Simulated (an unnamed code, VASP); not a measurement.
# TiTe2: VASP beside the unnamed code

Aim: how closely do two programs agree when they are given the same cell, functional and k mesh? The cell is taken from a series of runs on this material, whose earlier steps may have relaxed, scaled, displaced or heated it; both programs get it as it stands.

Main program and level: unnamed code; plane waves, with VASP 6.6.1 beside it; PBE.

## Step 1: The starting structure

The cell holds 3 atoms: 1 Ti and 2 Te. Its edges and angles: a = 3.716 Å, b = 3.745 Å, c = 30.424 Å, α = 90.0°, β = 90.0°, γ = 119.8°. Vacuum lies along c.

## Step 2: unnamed code: zone-centre phonons, PBE, pair 1

The unnamed code runs on its PAW soft_1 files.

Second derivatives magnify differences that forces hide, and they need a tight electronic threshold.

input.yaml reads:

```yaml
crystal:
  lattice:
    - [3.7164480252, 0.0, 0.0]
    - [-1.8582240126, 3.2510488906, 0.0]
    - [0.0, 0.0, 30.424]
  atoms:
    - { symbol: Ti, position: [0.0, 0.0, 0.328687878] }
    - { symbol: Te, position: [0.3325119943, 0.6650239886, 0.386219573] }
    - { symbol: Te, position: [0.6674880057, 0.3349760114, 0.271156183] }
  periodic: [true, true, false]
kpoints:
  mp_grid: { grid: [12, 12, 1] }
hamiltonian:
  xc: pbe
  pseudopotentials: { kind: paw, paw: { folder: soft_1 } }
scf:
  occupations: { method: methfessel_paxton, width: 0.2 }
output:
  eigenvalues: true
phonons:
  method: dfpt
```

On the command line:

```console
dft run input.yaml --threads 8 --pin off --max-ram 16384MiB --backend cpu --events-out ev --progress --plain --runs-dir out
```

Numbers of over 12 decimals in the logs are rounded to 6 here.

What it wrote:

```text
Warning: crystal.symmetry: narrowed to the stabiliser of the run's FFT grids — unitary ops 4 → 2. A phonons.method: dfpt run fills in the rows of the dynamical matrix that it does not solve by its symmetry operations, which is exact only for operations that map its FFT grids onto themselves: filled in by any other, the frequencies could depend on the order in which like atoms are typed, or, by more than the grids' own error, on where the crystal sits among the grids' points. Excluded: 2 operations. The run can therefore solve more perturbations, solve them on more k-points, or both, and cost more. [rest of the remark cut]
Engine: dft, x86_64-unknown-linux-gnu
Pseudopotentials: kind: paw
Pseudopotential: Ti, paw, valence charge 12, recommended cutoff 420 eV (normal), soft_1/Ti.paw
Pseudopotential: Te, paw, valence charge 16, recommended cutoff 420 eV (normal), soft_1/Te.paw
Functional definition: PBE
  parameter kappa = 0.804
  parameter beta = 0.066725
  exchange = pbe_x(kappa = kappa, mu = beta*pi^2/3)
  correlation = pbe_c(beta = beta)
Crystal: 3 atoms, lattice volume = 367.594 Å³
Basis set: ecut = 420 eV, 7241 PW (Γ), exchange–correlation on 54×54×432 points (8 copies of the dense FFT grid, shifted against one another)
Bands: 27, of which v1, the nominal top of the filled ones, is band 22 counted from 1 (21 counted from 0)
Symmetry: 4 space group operations
k-points: 43 of 144 (irreducible under 2 space group operations, time reversal used)
Non-local potential: Ti, projectors of the file, l = 0: 3, l = 1: 2, l = 2: 3, l = 3: 1
Non-local potential: Te, projectors of the file, l = 0: 2, l = 1: 2, l = 2: 2, l = 3: 1
PAW form: soft (Blöchl's): semilocal exchange-correlation on the pseudo side does not see the compensation charge
PAW one-centre angular grid: Ti, 590 points (default); XC on 64 Gauss nodes
PAW one-centre angular grid: Te, 590 points (default); XC on 64 Gauss nodes
Initial density: superposition of atomic densities (neutral atoms: chi_scale 0, normalization atom)
Initial wavefunctions: pseudopotential atomic-orbital guess
Functional: x = pbe(κ = 0.804, μ = 0.219515), c = pbe(β = 0.066725)
SCF iter   1: F=—  HF=-16462.163868 eV  |F-HF|=—  |Δ(HF+E_count)|=         —  Δρ=1.32e-2  dr2=1.54e0  ethr=3.10e-3  ⟨swp⟩=13.1  Hψ=7706  notcnv=0
preconditioner: auto → LDOS  [metal: Δε(μ)=0.145 eV  Ē_g=6.234 eV  σ=0.200 eV  W_gap=0.48  n_scr=18 (ndim 8)  ℏωp=7.7 eV  f_vac=0.742  D(μ)=1.13/eV (n_scr^D=6)  β→1.0]
SCF iter   2: F=—  HF=-16462.588511 eV  |F-HF|=—  |Δ(HF+E_count)|=   4.25e-1  S|Δr|=    0.00e0  Δρ=1.38e-2  dr2=4.84e0  ethr=3.10e-3  ⟨swp⟩=4.3  Hψ=3175  notcnv=0  recentre
SCF iter   3: F=—  HF=-16461.879260 eV  |F-HF|=—  |Δ(HF+E_count)|=   7.09e-1  S|Δr|=    0.00e0  Δρ=4.71e-3  dr2=2.30e-1  ethr=3.10e-3  ⟨swp⟩=4.6  Hψ=3056  notcnv=0
SCF iter   4: F=—  HF=-16461.852111 eV  |F-HF|=—  |Δ(HF+E_count)|=   2.71e-2  S|Δr|=    0.00e0  Δρ=1.90e-3  dr2=1.83e-2  ethr=5.22e-4  ⟨swp⟩=2.3  Hψ=1915  notcnv=0
SCF iter   5: F=—  HF=-16461.848815 eV  |F-HF|=—  |Δ(HF+E_count)|=   3.30e-3  S|Δr|=    0.00e0  Δρ=2.71e-4  dr2=1.74e-4  ethr=4.15e-5  ⟨swp⟩=3.3  Hψ=2171  notcnv=0
SCF iter   6: F=—  HF=-16461.849011 eV  |F-HF|=—  |Δ(HF+E_count)|=   1.96e-4  S|Δr|=    0.00e0  Δρ=7.37e-5  dr2=1.92e-5  ethr=3.95e-7  ⟨swp⟩=3.3  Hψ=2648  notcnv=0
SCF iter   7: F=—  HF=-16461.849030 eV  |F-HF|=—  |Δ(HF+E_count)|=   1.93e-5  S|Δr|=    0.00e0  Δρ=1.99e-5  dr2=2.08e-6  ethr=4.37e-8  ⟨swp⟩=3.1  Hψ=2455  notcnv=0
SCF iter   8: F=—  HF=-16461.849099 eV  |F-HF|=—  |Δ(HF+E_count)|=   6.90e-5  S|Δr|=    0.00e0  Δρ=5.42e-6  dr2=2.03e-7  ethr=4.73e-9  ⟨swp⟩=3.5  Hψ=2576  notcnv=0
SCF iter   9: F=—  HF=-16461.849099 eV  |F-HF|=—  |Δ(HF+E_count)|=   1.12e-7  S|Δr|=    0.00e0  Δρ=7.40e-7  dr2=1.94e-9  ethr=4.62e-10  ⟨swp⟩=3.2  Hψ=2372  notcnv=0
SCF iter  10: F=—  HF=-16461.849099 eV  |F-HF|=—  |Δ(HF+E_count)|=   8.45e-9  S|Δr|=    0.00e0  Δρ=2.72e-7  dr2=3.86e-10  ethr=4.40e-12  ⟨swp⟩=4.3  Hψ=3066  notcnv=0
SCF iter  11: F=—  HF=-16461.849099 eV  |F-HF|=—  |Δ(HF+E_count)|=   1.18e-9  S|Δr|=    0.00e0  Δρ=7.25e-8  dr2=2.52e-11  ethr=1.00e-12  ⟨swp⟩=3.1  Hψ=2361  notcnv=0
SCF iter  12: F=-16461.849099 eV  HF=-16461.849099 eV  |F-HF|=3.64e-11  |Δ(HF+E_count)|=  4.07e-10  S|Δr|=    0.00e0  Δρ=1.63e-8  dr2=1.10e-12  ethr=1.00e-12  ⟨swp⟩=14.5  Hψ=8468  notcnv=0
SCF 1 converged in 12 iterations: F = -16461.849099 eV  dr2 = 1.10e-12
  greatest PAW one-centre occupation: 0.999 electrons in one spin orbital (limit 2), on the Ti atom at site 0 (counted from 0), in its partial waves of l = 0
DFPT response loops at Γ: preconditioner auto → none (partly filled bands, converged f_vac=0.749); β = 0.50; Broyden in place of MSR1
SCF converged after 12 iterations
Stability not checked: this state was not tested for a lower state beside it, because cold or Methfessel-Paxton smearing, or corrected tetrahedra, fill the levels in a way that the test cannot read (fill_not_monotonic; see scf.lower_state_search)
Free energy (F): -16461.849099 eV
Harris-Foulkes:  -16461.849099 eV  (|F-HF|=3.64e-11)
Internal energy: -16461.853100 eV  (E = F + TS)
E sigma→0 (E₀):  -16461.850099 eV
Entropy (-TS):   0.004001 eV (1.334 meV/atom)
Fermi energy:    -4.816657 eV
--- Per-component energies (eV) ---
  E_band       = -1327.853716
  E_kinetic    = 623.497826
  E_local      = -88078.851758  (includes V_loc(G=0)·N_el)
  E_nonlocal   = 193.283168
  E_hartree    = 43625.005195
  E_xc         = -360.338995
  E_vxc        = -348.327488  (∫ρ·V_xc dr)
  E_paw        = -10385.692093  (= ΣΔE_a)
  E_vpaw       = -967.466087  (= ΣTr[D̂ρ^β])
  E_aug_tail   = 0.000105  (compensation charges beyond the density's cutoff)
  E_ewald      = 37921.243452
  E_smearing   = 0.004001  (= −TS)
  E_closure    = 0.000000  (closes the sum)
  Σ components = -16461.849099   (vs F -16461.849099, Δ=0.00e0)
--- Band table (eV; the first three rows and the last of 43) ---
  k-point 0: bands = [... 18 lower, -6.2788, -6.2178, -4.3955, -4.3586, -4.3374, -3.6649, -3.5810, -1.4484, ... 1 higher]
  k-point 1: bands = [... 18 lower, -6.2067, -5.9476, -4.8722, -4.5692, -4.3849, -3.6489, -3.4449, -1.9073, ... 1 higher]
  k-point 2: bands = [... 18 lower, -6.1931, -6.0387, -5.7477, -4.9243, -4.4811, -3.5781, -3.3122, -2.5120, ... 1 higher]
  k-point 42: bands = [... 18 lower, -7.4662, -7.1021, -7.0861, -6.4757, -3.9296, -3.7271, -3.3653, -2.8524, ... 1 higher]
--- Phonons (Γ-DFPT): 9 representative perturbations + reference, on 43 of 144 k-points (Σ response iterations 44) ---
  ASR residual: 5.123e-5 → 0.000e0 eV/Å²; symmetrization residual: 3.097e-5 eV/Å²
  The last average, over the group as it would stand without the narrowing to the FFT grids, took up to 9.633e-6 eV/Å² of the zone centre's force constants
  ASR residual per site (eV/Å²): 5.12e-5 2.52e-5 2.22e-5
  Γ frequencies (cm⁻¹): 0.00 0.00 0.00 92.06 92.15 134.64 158.28 160.58 264.79
  non-analytic LO–TO correction: not included (Born effective charges unavailable; polar crystals: no LO–TO splitting at Γ)
```

Wall time 27 s (8 threads of AMD EPYC 9B45 (Zen 5), shared host); peak memory 2 GiB.

[end of part 1 of 3]

[Lines on the potential files, build, host, timing and source positions are cut from VASP's logs without a mark.]

[Logs are printed without paths, hosts, clocks, repeated set-up lines and the standing remarks that a program may print on its own settings, such as how far it seeks lower states.]

[Hosts, paths, dates, database ids (printed as entryN), source tags and the programs' standing remarks are cut or masked in the printed files.]

[VASP runs that did not converge can be left out without a line of their own.]
